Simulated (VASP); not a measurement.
Method: PBE GGA, VASP's PBE PAW potentials (set 64) (plane waves; VASP). Each cell was relaxed at this level.

Question: Which of these has an unstable (imaginary) mode at Γ?
(A) BaTiO3, P4mm (99)
(B) NiSi2, Fm-3m (225)
(C) K2S, Fm-3m (225)
(D) YN, Fm-3m (225)

Answer: A, BaTiO3, P4mm (99). Its optical Γ-point modes are 136i (×2), 151, 163 (×2), 274, 293 (×2), 371, 450 (×2), 571 cm⁻¹.
